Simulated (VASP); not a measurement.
Level of theory: PBE GGA, VASP's PBE PAW potentials (set 64) (plane waves; VASP).

VASP input:

KPOINTS:
```
Automatic
0
G
  10 10 10
0 0 0
```

### POSCAR
```
InSb
4.6430860
  0.0000000000   0.7071067633   0.7071067633
  0.7071067633   0.0000000000   0.7071067633
  0.7071067633   0.7071067633   0.0000000000
In Sb
1 1
Cartesian
  1.4142135267   1.4142135267   1.4142135267
  0.3535533817   0.3535533817   0.3535533817
```

### INCAR
```
SYSTEM = InSb
PREC = Accurate
ENCUT = 520
EDIFF = 1E-7
NELM = 100
ALGO = Normal
LREAL = .FALSE.
LASPH = .TRUE.
ISMEAR = 1
SIGMA = 0.1
GGA = PE
LMAXMIX = 4
LWAVE = .FALSE.
LCHARG = .FALSE.
ISIF = 2
```

POTCAR, in this order: In_d Sb (PBE.64 set). Program: vasp_std.

What VASP printed:

### OUTCAR
```
 ion  position               nearest neighbor table
   1  0.000  0.000  0.000-   2 2.84   2 2.84   2 2.84   2 2.84
   2  0.250  0.250  0.250-   1 2.84   1 2.84   1 2.84   1 2.84
  LATTYP: Found a face centered cubic cell.
 ALAT       =     6.5663150268
 Subroutine PRICEL returns:
 Original cell was already a primitive cell.
 Subroutine GETGRP returns: Found 24 space group operations
The static configuration has the point symmetry T_d .
The dynamic configuration has the point symmetry T_d .
 Subroutine INISYM returns: Found 24 space group operations
 Subroutine IBZKPT returns following result:
 Found     47 irreducible k-points:

 Following reciprocal coordinates:
            Coordinates               Weight
  0.000000  0.000000  0.000000      1.000000
  0.100000  0.000000  0.000000      8.000000
  0.200000  0.000000  0.000000      8.000000
  0.300000  0.000000  0.000000      8.000000
  0.400000  0.000000  0.000000      8.000000
  0.500000  0.000000  0.000000      4.000000
  0.100000  0.100000  0.000000      6.000000
  0.200000  0.100000  0.000000     24.000000
  0.300000  0.100000  0.000000     24.000000
  0.400000  0.100000  0.000000     24.000000
  0.500000  0.100000  0.000000     24.000000
 -0.400000  0.100000  0.000000     24.000000
 -0.300000  0.100000  0.000000     24.000000
 -0.200000  0.100000  0.000000     24.000000
 -0.100000  0.100000  0.000000     12.000000
  0.200000  0.200000  0.000000      6.000000
  0.300000  0.200000  0.000000     24.000000
  0.400000  0.200000  0.000000     24.000000
  0.500000  0.200000  0.000000     24.000000
 -0.400000  0.200000  0.000000     24.000000
 -0.300000  0.200000  0.000000     24.000000
 -0.200000  0.200000  0.000000     12.000000
  0.300000  0.300000  0.000000      6.000000
  0.400000  0.300000  0.000000     24.000000
...
```

**OSZICAR**
```
       N       E                     dE             d eps       ncg     rms          rms(c)
DAV:   1     0.110994395538E+03    0.11099E+03   -0.81305E+03  1222   0.138E+03
DAV:   2     0.543803692871E+00   -0.11045E+03   -0.10736E+03  1292   0.304E+02
DAV:   3    -0.683559194907E+01   -0.73794E+01   -0.73287E+01  1572   0.865E+01
DAV:   4    -0.703559143807E+01   -0.20000E+00   -0.19990E+00  1439   0.168E+01
DAV:   5    -0.704597183414E+01   -0.10380E-01   -0.10380E-01  1786   0.318E+00    0.392E+00
DAV:   6    -0.695345202998E+01    0.92520E-01   -0.17742E-01  1650   0.707E+00    0.228E+00
DAV:   7    -0.694183945417E+01    0.11613E-01   -0.72161E-02  1562   0.285E+00    0.621E-01
DAV:   8    -0.694289604362E+01   -0.10566E-02   -0.77165E-03  1564   0.119E+00    0.247E-01
DAV:   9    -0.694352445769E+01   -0.62841E-03   -0.91914E-04  1405   0.303E-01    0.758E-02
DAV:  10    -0.694360016143E+01   -0.75704E-04   -0.63696E-05  1556   0.600E-02    0.328E-02
DAV:  11    -0.694364381291E+01   -0.43651E-04   -0.78956E-05  1282   0.629E-02    0.199E-02
DAV:  12    -0.694364467248E+01   -0.85958E-06   -0.11496E-06  1474   0.814E-03    0.562E-03
DAV:  13    -0.694364536333E+01   -0.69084E-06   -0.17321E-06  1322   0.833E-03    0.312E-03
DAV:  14    -0.694364522846E+01    0.13487E-06   -0.45697E-08  1146   0.247E-03    0.912E-04
DAV:  15    -0.694364525561E+01   -0.27151E-07   -0.15402E-08   746   0.151E-03
   1 F= -.69436453E+01 E0= -.69437332E+01  d E =0.263828E-03
```

OUTCAR:
```
------------------------ aborting loop because EDIFF is reached ----------------------------------------
  FORCE on cell =-STRESS in cart. coord.  units (eV):
  Direction    XX          YY          ZZ          XY          YZ          ZX
  --------------------------------------------------------------------------------------
  Total        0.5383242      0.5383242      0.5383242      0.0000000     -0.0000000      0.0000000
  in kB       12.1856682     12.1856682     12.1856682      0.0000000     -0.0000000      0.0000000
  external PRESSURE =      12.1856682 kB  Pullay stress =       0.0000000 kB
  volume of cell :       70.78
      direct lattice vectors                 reciprocal lattice vectors
     0.000000000  3.283157513  3.283157513    -0.152292419  0.152292419  0.152292419
     3.283157513  0.000000000  3.283157513     0.152292419 -0.152292419  0.152292419
     3.283157513  3.283157513  0.000000000     0.152292419  0.152292419 -0.152292419
  FREE ENERGIE OF THE ION-ELECTRON SYSTEM (eV)
  ---------------------------------------------------
  free  energy   TOTEN  =        -6.9436452556 eV

  energy  without entropy=       -6.9439090839  energy(sigma->0) =       -6.94373320
```
(Selected blocks of OUTCAR.)

**OUTCAR**
```
 val. band max:        4.5594212139   @ k =   0.1000   0.0000   0.0000

 cond. band min:       4.6894928630   @ k =   0.0000   0.0000   0.0000


 Fermi energy:         4.6717050132

 k-point     1 :       0.0000    0.0000    0.0000
  band No.  band energies     occupation
      1      -9.8346      2.00000
      2      -9.8346      2.00000
      3      -9.8346      2.00000
      4      -9.7602      2.00000
      5      -9.7602      2.00000
      6      -5.7797      2.00000
      7       4.2720      2.00000
      8       4.6895      0.70415
      9       4.6895      0.70415
     10       4.6895      0.70415
     11       7.6541      0.00000
     12       7.6541      0.00000
     13       7.6541      0.00000

 k-point     2 :       0.1000    0.0000    0.0000
  band No.  band energies     occupation
      1      -9.8385      2.00000
      2      -9.8328      2.00000
      3      -9.8328      2.00000
      4      -9.7603      2.00000
      5      -9.7603      2.00000
      6      -5.6940      2.00000
      7       3.1422      2.00000
      8       4.5594      2.06725
      9       4.5594      2.06725
     10       5.4023     -0.00000
     11       7.8377      0.00000
     12       7.8377      0.00000
     13       7.8406      0.00000

 k-point     3 :       0.2000    0.0000    0.0000
  band No.  band energies     occupation
      1      -9.8486      2.00000
      2      -9.8283      2.00000
      3      -9.8283      2.00000
      4      -9.7604      2.00000
      5      -9.7604      2.00000
      6      -5.4471      2.00000
      7       1.7778      2.00000
      8       4.2770      2.00000
      9       4.2770      2.00000
     10       5.5495     -0.00000
     11       8.2085      0.00000
     12       8.2085      0.00000
     13       8.6866      0.00000

 k-point     4 :       0.3000    0.0000    0.0000
  band No.  band energies     occupation
      1      -9.8609      2.00000
      2      -9.8232      2.00000
      3      -9.8232      2.00000
...
```

Unless said otherwise, spin-orbit coupling is left out, though it shifts the bands of the heavy elements here.

The compound is InSb in the zinc blende structure. This cell is one point of a volume scan, at 0.97 of the reference volume. The printed band edges don't bound a real gap: they are taken from mesh points, and the threefold level at Γ is partly filled. PBE gives no gap here, whereas real InSb is a narrow-gap semiconductor.
